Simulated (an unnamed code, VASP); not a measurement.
# CrTe (NiAs prototype) in two plane-wave programs

One calculation is typed for both programs; each brings its own data sets. How far apart do they land? The start cell is built, not measured: As first built, before any earlier steps moved the atoms or strained the cell (in the runner's words): NiAs prototype, lattice guessed from radii. The cell is taken from a series of runs on this material, whose earlier steps may have relaxed, scaled, displaced or heated it; both programs get it as it stands.

Method: plane waves, with VASP 6.6.1 beside it; PBE0, in the unnamed code.

## 1. The structure

Symmetry: P6_3/mmc, No. 194, hexagonal system. The conventional cell has a = 4.211 Å, b = 4.211 Å, c = 6.458 Å, α = 90.00°, β = 90.00°, γ = 120.00°. Cr has 6 Te at 2.92 Å and 2 Cr at 3.23 Å nearest. Nearest to Te lie 6 Cr at 2.92 Å. As first built, before any earlier steps moved the atoms or strained the cell (in the runner's words): NiAs prototype, lattice guessed from radii. Farther neighbours and most contacts between anions are not listed.

## 2. The unnamed code: single point, PBE0

The unnamed code runs on its default PAW (the set named soft_2) files.

A single point takes one fixed geometry, so differences don't come from the geometry; what else differs is listed under the comparison.

The input, input.yaml:

```yaml
crystal:
  lattice:
    - [-4.210589766, -2.9552e-05, 0.0]
    - [0.0, 0.0, -6.457606841]
    - [5.1186e-05, -7.292955406, 0.0]
  atoms:
    - { symbol: Cr, position: [0.5, 0.0, 0.5], spin: 3.0 }
    - { symbol: Cr, position: [0.0, 0.0, 0.0], spin: 3.0 }
    - { symbol: Cr, position: [0.5, 0.5, 0.5], spin: 3.0 }
    - { symbol: Cr, position: [0.0, 0.5, 0.0], spin: 3.0 }
    - { symbol: Te, position: [0.500000001, 0.75, 0.166666666] }
    - { symbol: Te, position: [0.0, 0.75, 0.666666666] }
    - { symbol: Te, position: [0.0, 0.25, 0.333333334] }
    - { symbol: Te, position: [0.499999999, 0.25, 0.833333334] }
magnetization:
  spin_polarized: true
kpoints:
  mp_grid: { grid: [4, 3, 3] }
hamiltonian:
  xc: pbe0
scf:
  occupations: { method: fermi_dirac, width: 0.05 }
output:
  eigenvalues: true
```

The run is started by

```bash
$ dft run input.yaml --threads 4 --pin off --max-ram 8192MiB --backend cpu --events-out ev --progress --plain --runs-dir out
```

Numbers of over 12 decimals in the logs are rounded to 6 here.

What it wrote:

```text
Engine: dft, aarch64-unknown-linux-gnu
Pseudopotentials: kind: paw
Pseudopotential: Cr, paw, valence charge 14, recommended cutoff 420 eV (normal), Cr.paw
Pseudopotential: Te, paw, valence charge 16, recommended cutoff 420 eV (normal), Te.paw
Functional definition: PBE0
  parameter a = 0.25
  parameter kappa = 0.804
  parameter beta = 0.066725
  exchange = (1 - a)*pbe_x(kappa = kappa, mu = beta*pi^2/3) + a*exact_x
  correlation = pbe_c(beta = beta)
Crystal: 8 atoms, lattice volume = 198.298 Å³
Basis set: ecut = 420 eV, 3855 PW (Γ)
Bands: 80, of which v1, the nominal top of the filled ones, is band 60 counted from 1 (59 counted from 0)
Symmetry: 16 space group operations
Space group: P63/mmc (ITA 194), of the structure as read, at distance tolerance 5.8e-5 Å
Magnetic group: BNS 194.263 (UNI 1493), of the structure as read, at distance tolerance 5.8e-5 Å
k-points: 12 of 36
Non-local potential: Cr, projectors of the file, l = 0: 3, l = 1: 2, l = 2: 3, l = 3: 1
Non-local potential: Te, projectors of the file, l = 0: 2, l = 1: 2, l = 2: 2, l = 3: 2
PAW form: soft (Blöchl's): semilocal exchange-correlation on the pseudo side does not see the compensation charge
PAW frozen core: Cr, regenerated for the run's functional, and the local potential with it (the file was generated under x = pbe(κ = 0.804, μ = 0.219515), c = pbe(β = 0.066725))
PAW frozen core: Te, regenerated for the run's functional, and the local potential with it (the file was generated under x = pbe(κ = 0.804, μ = 0.219515), c = pbe(β = 0.066725))
PAW one-centre angular grid: Cr, 590 points (default); XC on 64 Gauss nodes
PAW one-centre angular grid: Te, 590 points (default); XC on 64 Gauss nodes
Initial density: superposition of atomic densities (chi_scale 0.1, normalization cell)
Starting moments: Σ|m| = 12 μB on 4 of 8 sites
Initial wavefunctions: pseudopotential atomic-orbital guess
Functional: x = pbe(κ = 0.804, μ = 0.219515), c = pbe(β = 0.066725), warm-up for x = 0.75 pbe(κ = 0.804, μ = 0.219515) + 0.25 exact, c = pbe(β = 0.066725)
iter 1 solved again at ethr=1.31e-2 eV; its pass at ethr=1.00e-1 eV (dr2=1.57e1 eV) is discarded
SCF iter   1: F=—  HF=-41431.571714 eV  |F-HF|=—  |Δ(HF+E_count)|=         —  Δρ=5.26e-2 (↑5.26e-2 ↓3.47e-2)  dr2=1.61e1  dr2_m=7.34e-1  M=13.615 μB ∫|m|=13.809 μB  β_m=1.00  ethr=1.31e-2  ⟨swp⟩=3.4  Hψ=9149  notcnv=0
preconditioner: auto → Kerker (q_TF=auto, 2.509 Å⁻¹)  [metal: Δε(μ)=0.058 eV  Ē_g=7.027 eV  σ=0.050 eV  W_gap=0.28  n_scr=54 (ndim 8)  ℏωp=18.3 eV  f_vac=0.000  D(μ)=7.42/eV (n_scr^D=68)]
spin=Collinear: Kerker preconditioning applied to the charge; magnetization (m = ρ↑ − ρ↓) channel mixes plain (no charge-response kernel on spin).
iter 2 solved again at ethr=1.26e-3 eV; its pass at ethr=1.31e-2 eV (dr2=1.52e0 eV) is discarded
SCF iter   2: F=—  HF=-41430.733484 eV  |F-HF|=—  |Δ(HF+E_count)|=   8.38e-1  Δρ=3.07e-2 (↑1.88e-2 ↓3.07e-2)  dr2=1.39e0  dr2_m=9.51e-1  M=15.053 μB ∫|m|=15.773 μB  β_m=1.00  ethr=1.26e-3  ⟨swp⟩=4.7  Hψ=8474  notcnv=0  defer=15
eigensolver tolerance schedule: the retry pair's looser diagonalisation over-reported the residual by 0.09 of it (diagonalisation noise at 0.10 of the residual, at the tolerance the schedule requests for it); recorded, not acted on — ethr = c·dr2/N_el stays at c = 1.0e-1
SCF iter   3: F=—  HF=-41430.308413 eV  |F-HF|=—  |Δ(HF+E_count)|=   4.25e-1  Δρ=1.13e-2 (↑1.13e-2 ↓9.56e-3)  dr2=2.66e-1  dr2_m=1.11e-1  M=15.465 μB ∫|m|=16.486 μB  β_m=1.00  ethr=1.16e-3  ⟨swp⟩=4.0  Hψ=4133  notcnv=0  defer=5
SCF iter   4: F=—  HF=-41430.389662 eV  |F-HF|=—  |Δ(HF+E_count)|=   8.12e-2  Δρ=3.05e-3 (↑2.42e-3 ↓3.05e-3)  dr2=2.92e-2  dr2_m=2.78e-3  M=15.613 μB ∫|m|=16.742 μB  β_m=0.30  ethr=2.22e-4  ⟨swp⟩=4.2  Hψ=5088  notcnv=0  defer=9
Mixer restart at iter 4: flushing history
spin-set hold released at iteration 4 (site moments contracting): the magnetisation degrees of freedom join the quasi-Newton model from the next iteration; the mixer history was flushed
SCF iter   5: F=—  HF=-41430.572992 eV  |F-HF|=—  |Δ(HF+E_count)|=   1.83e-1  Δρ=3.95e-3 (↑3.95e-3 ↓2.28e-3)  dr2=1.61e-2  dr2_m=1.52e-2  M=15.711 μB ∫|m|=16.891 μB  β_m=0.65  ethr=2.43e-5  ⟨swp⟩=4.4  Hψ=5136  notcnv=0  defer=8
SCF iter   6: F=—  HF=-41430.766665 eV  |F-HF|=—  |Δ(HF+E_count)|=   1.94e-1  Δρ=1.89e-3 (↑1.11e-3 ↓1.89e-3)  dr2=4.21e-3  dr2_m=3.16e-3  M=15.830 μB ∫|m|=17.024 μB  β_m=0.77  ethr=1.34e-5  ⟨swp⟩=4.2  Hψ=4558  notcnv=0  defer=5
SCF iter   7: F=—  HF=-41430.785071 eV  |F-HF|=—  |Δ(HF+E_count)|=   1.84e-2  Δρ=4.54e-4 (↑4.31e-4 ↓4.54e-4)  dr2=8.88e-4  dr2_m=2.33e-4  M=15.892 μB ∫|m|=17.130 μB  β_m=0.89  ethr=3.51e-6  ⟨swp⟩=4.1  Hψ=4822  notcnv=0  defer=1
[...]
SCF iter  10: F=—  HF=-41445.180316 eV  |F-HF|=—  |Δ(HF+E_count)|=   3.12e-5  Δρ=6.21e-5 (↑6.21e-5 ↓8.41e-6)  dr2=2.79e-5  dr2_m=2.18e-6  M=16.000 μB ∫|m|=18.466 μB  β_m=0.13  ethr=1.37e-10  ⟨swp⟩=4.8  Hψ=5621  notcnv=0  defer=5
SCF iter  11: F=—  HF=-41445.180433 eV  |F-HF|=—  |Δ(HF+E_count)|=   1.17e-4  Δρ=4.64e-5 (↑4.64e-5 ↓8.70e-6)  dr2=1.47e-5  dr2_m=1.33e-6  M=16.000 μB ∫|m|=18.466 μB  β_m=0.26  ethr=1.37e-10  ⟨swp⟩=5.5  Hψ=7300  notcnv=0  defer=5
SCF iter  12: F=—  HF=-41445.180554 eV  |F-HF|=—  |Δ(HF+E_count)|=   1.21e-4  Δρ=1.41e-5 (↑1.41e-5 ↓6.96e-6)  dr2=2.03e-6  dr2_m=1.81e-7  M=16.000 μB ∫|m|=18.465 μB  β_m=0.41  ethr=1.37e-10  ⟨swp⟩=5.8  Hψ=8057  notcnv=0  defer=6
SCF iter  13: F=—  HF=-41445.180561 eV  |F-HF|=—  |Δ(HF+E_count)|=   6.92e-6  Δρ=8.31e-6 (↑8.31e-6 ↓4.05e-6)  dr2=1.62e-6  dr2_m=5.95e-8  M=16.000 μB ∫|m|=18.465 μB  β_m=0.71  ethr=5.86e-11  ⟨swp⟩=5.3  Hψ=7030  notcnv=0  defer=5
SCF iter  14: F=-41445.180568 eV  HF=-41445.180568 eV  |F-HF|=2.97e-8  |Δ(HF+E_count)|=   6.33e-6  Δρ=4.36e-6 (↑4.36e-6 ↓1.26e-6)  dr2=2.20e-7  dr2_m=6.88e-9  M=16.000 μB ∫|m|=18.464 μB  ethr=2.45e-11  ⟨swp⟩=5.3  Hψ=6233  notcnv=0  defer=5
SCF 5 stopped early in 14 iterations: F = -41445.180568 eV  dr2 = 2.20e-7
hybrid outer 4: dexx = +5.961e-3 eV, tail = 1.44e-4 eV, Δε = 6.41e-2 eV (about 3.82e-2 eV left of the loop's levels)
Frozen-core exchange: fock
SCF iter   1: F=—  HF=-41445.180535 eV  |F-HF|=—  |Δ(HF+E_count)|=         —  Δρ=1.53e-5 (↑1.53e-5 ↓1.20e-6)  dr2=2.92e-7  dr2_m=1.08e-7  M=16.000 μB ∫|m|=18.464 μB  β_m=0.30  ethr=4.01e-8  ⟨swp⟩=5.5  Hψ=4348  notcnv=0
preconditioner: auto → none  [insulator: Δε(μ)=0.512 eV  Ē_g=9.929 eV  σ=0.050 eV  W_gap=0.99  n_scr=54 (ndim 8)  ℏωp=18.3 eV  f_vac=0.011  D(μ)=0.06/eV (n_scr^D=0)]
SCF iter   2: F=—  HF=-41445.180535 eV  |F-HF|=—  |Δ(HF+E_count)|=   2.05e-7  Δρ=1.20e-5 (↑1.20e-5 ↓6.73e-7)  dr2=1.23e-7  dr2_m=6.90e-8  M=16.000 μB ∫|m|=18.464 μB  β_m=0.55  ethr=1.83e-10  ⟨swp⟩=4.0  Hψ=4075  notcnv=0  defer=8
SCF iter   3: F=-41445.180535 eV  HF=-41445.180535 eV  |F-HF|=9.52e-9  |Δ(HF+E_count)|=   3.10e-8  Δρ=2.84e-6 (↑2.84e-6 ↓1.44e-6)  dr2=1.82e-8  dr2_m=5.22e-9  M=16.000 μB ∫|m|=18.464 μB  ethr=9.27e-11  ⟨swp⟩=3.8  Hψ=4629  notcnv=0  defer=9
SCF 6 converged in 3 iterations: F = -41445.180535 eV  dr2 = 1.82e-8
hybrid outer 5: dexx = +4.972e-7 eV, tail = 2.57e-7 eV, magnetization grown 1.0032 times (not accepted), Δε = 8.49e-4 eV (about 6.16e-4 eV left of the loop's levels)
Frozen-core exchange: fock
SCF iter   1: F=—  HF=-41445.180535 eV  |F-HF|=—  |Δ(HF+E_count)|=         —  Δρ=3.14e-6 (↑3.14e-6 ↓1.56e-6)  dr2=2.94e-8  dr2_m=5.12e-9  M=16.000 μB ∫|m|=18.464 μB  β_m=0.30  ethr=3.85e-10  ⟨swp⟩=6.7  Hψ=4488  notcnv=0
preconditioner: auto → none  [insulator: Δε(μ)=0.512 eV  Ē_g=9.928 eV  σ=0.050 eV  W_gap=0.99  n_scr=54 (ndim 8)  ℏωp=18.3 eV  f_vac=0.011  D(μ)=0.06/eV (n_scr^D=0)]
SCF iter   2: F=-41445.180535 eV  HF=-41445.180535 eV  |F-HF|=4.80e-10  |Δ(HF+E_count)|=  7.86e-10  Δρ=1.23e-6 (↑1.23e-6 ↓9.87e-7)  dr2=3.62e-9  dr2_m=1.29e-9  M=16.000 μB ∫|m|=18.464 μB  ethr=2.35e-11  ⟨swp⟩=3.0  Hψ=3673  notcnv=0  defer=10
SCF 7 converged in 2 iterations: F = -41445.180535 eV  dr2 = 3.62e-9
hybrid outer 6: dexx = +4.832e-9 eV, tail = 5.07e-8 eV, Δε = 1.24e-4 eV (about 3.31e-4 eV left of the loop's levels)
this state was not tested for a lower state beside it, because the functional holds exact exchange (a hybrid, or Hartree-Fock), whose exchange loop this test does not read (fock_operator); the stability check (scf.self_checks: high) cannot read this state: a pseudopotential is PAW: the check reads norm-conserving sets alone
hybrid SCF converged: 6 outer / 37 inner (+14 warm-up), last move |dexx| = 4.83e-9 eV, tail = 5.07e-8 eV
Magnetization: 16.0000 μB (68.0000 up, 52.0000 down)
Absolute magnetization: 18.4792 μB (∫|ρ↑−ρ↓|, with the PAW one-centre terms)
Spin contamination: 0.9029 ħ² per cell (⟨S²⟩ above its minimum at these occupations)
Per-site moments (μB) at R_I (Å): [(3.985784, 1.203764), (3.985784, 1.203764), (3.985784, 1.203764), (3.985784, 1.203764), (-0.244134, 1.203764), (-0.244134, 1.203764), (-0.244134, 1.203764), (-0.244134, 1.203764)]
Free energy (F): -41445.180535 eV
Frozen-core exchange: fock
Harris-Foulkes:  -41445.180535 eV  (|F-HF|=4.80e-10)
Internal energy: -41445.179448 eV  (E = F + TS)
E sigma→0 (E₀):  -41445.179991 eV
Entropy (-TS):   -0.001087 eV (-0.136 meV/atom)
Fermi energy:    10.609051 eV
--- Per-component energies (eV) ---
  E_band       = -2287.641771
  E_kinetic    = 2093.435060
  E_local      = -11590.637141  (includes V_loc(G=0)·N_el)
  E_nonlocal   = -894.639159
  E_hartree    = 6041.360984
  E_xc         = -806.326156
  E_vxc        = -860.814824  (∫ρ·V_xc dr)
  E_exx        = -458.864151  (= α·E_x^exact, valence–valence)
  E_paw        = -23259.024696  (= ΣΔE_a)
  E_vpaw       = -2199.979456  (= ΣTr[D̂ρ^β])
  E_aug_tail   = 0.000736  (compensation charges beyond the density's cutoff)
  E_ewald      = -12569.047419
  E_core_change = -1.437505  (= ΣΔE_core)
  E_smearing   = -0.001087  (= −TS)
  E_closure    = -0.000000  (closes the sum)
  Σ components = -41445.180535   (vs F -41445.180535, Δ=0.00e0)
--- Band table (eV; the first three rows and the last of 24) ---
  k-point 0 ↑: bands = [... 56 lower, 7.5770, 7.6541, 7.6556, 7.9869, 8.3392, 8.3409, 8.3809, 8.7958, ... 16 higher]
  k-point 1 ↑: bands = [... 56 lower, 7.6691, 7.7182, 7.9418, 8.0788, 8.1046, 8.3445, 8.3640, 8.4428, ... 16 higher]
  k-point 2 ↑: bands = [... 56 lower, 7.5459, 7.5603, 7.5842, 7.6357, 7.6453, 7.8113, 8.2974, 8.4229, ... 16 higher]
  k-point 11 ↓: bands = [... 56 lower, 14.2676, 14.2676, 14.8433, 14.8433, 15.0547, 15.0547, 15.2121, 15.2121, ... 16 higher]
```

It took 5 min on 4 threads of Arm Neoverse V1, shared host; peak memory 3.6 GiB.

(Part 1 of 2 ends here.)

[Lines on the potential files, build, host, timing and source positions are cut from VASP's logs without a mark.]

[Logs are printed without paths, hosts, clocks, repeated set-up lines and the standing remarks that a program may print on its own settings, such as how far it seeks lower states.]

[Hosts, paths, dates, database ids (printed as entryN), source tags and the programs' standing remarks are cut or masked in the printed files.]

[VASP runs that did not converge can be left out without a line of their own.]
